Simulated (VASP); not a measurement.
# SbRu (F-43m) in VASP: a series of runs, part 2 of 2

VASP 6.6.1. The steps go on from the part before.

## Step 3: Single point, PBEsol

INCAR reads:

```
PREC = Accurate
ENCUT = 520
EDIFF = 1E-7
ISMEAR = -1
SIGMA = 0.08
LREAL = False
LASPH = True
NELM = 80
ALGO = Normal
ISIF = 2
LWAVE = False
LCHARG = False
GGA = PS
NBANDS = 16
```

KPOINTS reads:

```
regular mesh
0
Gamma
  12 12 12
```

POSCAR reads:

```
SbRu
1.0
    0.0000000000      2.9103659176      2.9103659176
    2.9103659176      0.0000000000      2.9103659176
    2.9103659176      2.9103659176      0.0000000000
Ru Sb
1 1
Direct
    0.0000000000      0.0000000000      0.0000000000
    0.2500000000      0.2500000000      0.2500000000
```

Potentials or basis: VASP PAW PBE potentials, release 64 (Ru_pv, Sb).

The run is started by

```sh
$ cat potpaw_PBE.64/Ru_pv/POTCAR potpaw_PBE.64/Sb/POTCAR > POTCAR
$ mpirun -np 1 vasp_std > vasp.out
```

OUTCAR:

```text
PREC = Accurate
   ENCUT = 520
   EDIFF = 1E-7
   ISMEAR = -1
   LREAL = False
   LASPH = True
   NELM = 80
   ISIF = 2
   GGA = PS

 ion  position               nearest neighbor table
   1  0.000  0.000  0.000-   2 2.52   2 2.52   2 2.52   2 2.52
   2  0.250  0.250  0.250-   1 2.52   1 2.52   1 2.52   1 2.52

  LATTYP: Found a face centered cubic cell.
 ALAT       =     5.8207318352

  Lattice vectors:

 A1 = (   0.0000000000,   2.9103659176,   2.9103659176)
 A2 = (   2.9103659176,   0.0000000000,   2.9103659176)
 A3 = (   2.9103659176,   2.9103659176,   0.0000000000)

Analysis of symmetry for initial positions (statically):
=====================================================================
 Subroutine PRICEL returns:
 Original cell was already a primitive cell.

 Routine SETGRP: Setting up the symmetry group for a
 face centered cubic supercell.

 Subroutine GETGRP returns: Found 24 space group operations
 (whereof 24 operations were pure point group operations)
 out of a pool of 48 trial point group operations.

The static configuration has the point symmetry T_d .

Analysis of symmetry for dynamics (positions and initial velocities):
=====================================================================
 Subroutine PRICEL returns:
 Original cell was already a primitive cell.

 Routine SETGRP: Setting up the symmetry group for a
 face centered cubic supercell.

 Subroutine GETGRP returns: Found 24 space group operations
 (whereof 24 operations were pure point group operations)
 out of a pool of 48 trial point group operations.

The dynamic configuration has the point symmetry T_d .

 Subroutine INISYM returns: Found 24 space group operations
 (whereof 24 operations are pure point group operations),
 and found     1 'primitive' translations

----------------------------------------------------------------------------------------

                                     Primitive cell
[... 104 lines left out ...]
   EMIN   =  10.00;   EMAX   =-10.00  energy-range for DOS
   EFERMI =   0.00;   METHOD = LEGACY
   ISMEAR =    -1;   SIGMA  =   0.08  broadening in eV -4-tet -1-fermi 0-gaus
   EFERMI_NEDOS =   21; number of points for ismear=-14 and -15
   IALGO  =     38    algorithm
   IMIX   =      4    mixing-type and parameters
     AMIX     =   0.40;   BMIX     =  1.00
     AMIX_MAG =   1.60;   BMIX_MAG =  1.00
  volume/ion in A,a.u.               =      24.65       166.36
  Fermi-wavevector in a.u.,A,eV,Ry     =   1.191338  2.251303 19.310571  1.419287
  Thomas-Fermi vector in A             =   2.327402
   LORBIT       =      0    0 simple, 1 ext, 2 COOP (PROOUT), +10 PAW based schemes
   GGA     = PS    functional components
   LHFCALC =     F    Hartree Fock is set to
   AEXX    =    0.0000 exact exchange contribution
   IVDW    =     0    specifies the selected vdW correction
   LEPSILON=     F    determine dielectric tensor
   LRPA    =     F    only Hartree local field effects (RPA)
 non-spin polarized calculation
  energy-cutoff  :      520.00
  volume of cell :       49.30
 maximum number of plane-waves:      1363
   NGX = 15   NGY = 15   NGZ = 15

 number of electron      19.0000002 magnetization

 Free energy of the ion-electron system (eV)
  ---------------------------------------------------
  ext. energy  EPLUGINS =         0.00000000
  ---------------------------------------------------
  free energy    TOTEN  =       -13.53700761 eV

  energy without entropy =      -13.51107632  energy(sigma->0) =      -13.52404196

 E-fermi :   6.5137     XC(G=0): -10.4026

 val. band max:        6.5070329029   @ k =   0.5000   0.3333   0.0833
 cond. band min:       6.5292655401   @ k =  -0.3333   0.1667   0.0000
 fundamental gap:      0.0222326372
 Fermi energy:         6.5136876082

 k-point     1 :       0.0000    0.0000    0.0000
  band No.  band energies     occupation
      1     -35.2308      2.00000
      2     -35.2308      2.00000
      3     -35.2308      2.00000
      4      -4.0123      2.00000
      5       3.3654      2.00000
      6       3.3654      2.00000
[... 433 lines left out ...]
      3     -35.2344      2.00000
      4      -2.6232      2.00000
      5       2.7471      2.00000
      6       3.4956      2.00000
[... 8 lines left out ...]
     15      15.6983      0.00000
     16      17.6300      0.00000

 [... further k-points ...]
[... 5 lines left out ...]
  --------------------------------------------------------------------------------------
  -------------------------------------------------------------------------------------
  Total       -0.0406205     -0.0406205     -0.0406205     -0.0000000      0.0000000     -0.0000000
  in kB       -1.3200287     -1.3200287     -1.3200287     -0.0000000      0.0000000     -0.0000000
  external PRESSURE =      -1.3200287 kB  Pullay stress =       0.0000000 kB

 VOLUME and BASIS-vectors are now :
 -----------------------------------------------------------------------------
  energy-cutoff  :      520.00
  volume of cell :       49.30
      direct lattice vectors                 reciprocal lattice vectors
     0.000000000  2.910365918  2.910365918    -0.171799703  0.171799703  0.171799703
     2.910365918  0.000000000  2.910365918     0.171799703 -0.171799703  0.171799703
     2.910365918  2.910365918  0.000000000     0.171799703  0.171799703 -0.171799703

 POSITION                                       TOTAL-FORCE (eV/Angst)
 -----------------------------------------------------------------------------------
      0.00000      0.00000      0.00000         0.000000     -0.000000     -0.000000
      1.45518      1.45518      1.45518        -0.000000      0.000000      0.000000
 -----------------------------------------------------------------------------------
    total drift:                               -0.000000     -0.000000     -0.000000

  FREE ENERGIE OF THE ION-ELECTRON SYSTEM (eV)
  ---------------------------------------------------
  free  energy   TOTEN  =       -13.5370076057 eV

  energy  without entropy=      -13.5110763156  energy(sigma->0) =      -13.52404196
```

OSZICAR:

```text
N       E                     dE             d eps       ncg     rms          rms(c)
DAV:   1     0.113452274790E+03    0.11345E+03   -0.99125E+03  2608   0.103E+03
DAV:   2    -0.112710921905E+02   -0.12472E+03   -0.12055E+03  2680   0.267E+02
DAV:   3    -0.136935747030E+02   -0.24225E+01   -0.24102E+01  2936   0.402E+01
DAV:   4    -0.137237679187E+02   -0.30193E-01   -0.30189E-01  3072   0.458E+00
DAV:   5    -0.137243228967E+02   -0.55498E-03   -0.55496E-03  3032   0.515E-01    0.780E+00
DAV:   6    -0.136148996630E+02    0.10942E+00   -0.67904E-01  2360   0.803E+00    0.293E+00
DAV:   7    -0.135579316334E+02    0.56968E-01   -0.19763E-01  2344   0.422E+00    0.278E+00
DAV:   8    -0.135368558282E+02    0.21076E-01   -0.44791E-02  2608   0.216E+00    0.956E-02
DAV:   9    -0.135369676093E+02   -0.11178E-03   -0.10796E-03  3040   0.258E-01    0.754E-02
DAV:  10    -0.135370051477E+02   -0.37538E-04   -0.60169E-05  2776   0.687E-02    0.183E-02
DAV:  11    -0.135370081900E+02   -0.30423E-05   -0.33551E-06  2928   0.145E-02    0.457E-03
DAV:  12    -0.135370075771E+02    0.61293E-06   -0.76019E-07  2648   0.694E-03    0.984E-04
DAV:  13    -0.135370076057E+02   -0.28630E-07   -0.21955E-08  2184   0.115E-03
   1 F= -.13537008E+02 E0= -.13524042E+02  d E =-.259313E-01
```

Run time: 48 s. Hardware: 1 thread of Intel Xeon 6975P-C (Granite Rapids), shared host; peak memory 0.21 GiB.

Results:

| Item | Value |
| --- | --- |
| Free energy | -13.5370 eV |
| Pressure | -0.1 GPa |
| Band gap on the k mesh | none (metal or under the smearing width) |

Levels at points of the mesh, in eV from the Fermi level:
```
           k point  band 6  band 7  band 8  band 9  band 10  band 11  band 12  band 13
(0.00, 0.00, 0.00)   -3.15   -3.15   -1.01   -1.01     4.77     5.58     5.58     5.58
(0.50, 0.00, 0.00)   -2.83   -2.83   -0.87   -0.87    -0.54     3.19     3.19     5.47
(0.50, 0.50, 0.00)   -1.91   -1.91   -1.34   -0.74    -0.13     0.52     0.52     5.94
```

Caveat: the PAW data sets were made with another functional, which shifts forces and pressure a little. Spin-orbit coupling is left out, which matters for the levels of Sb.
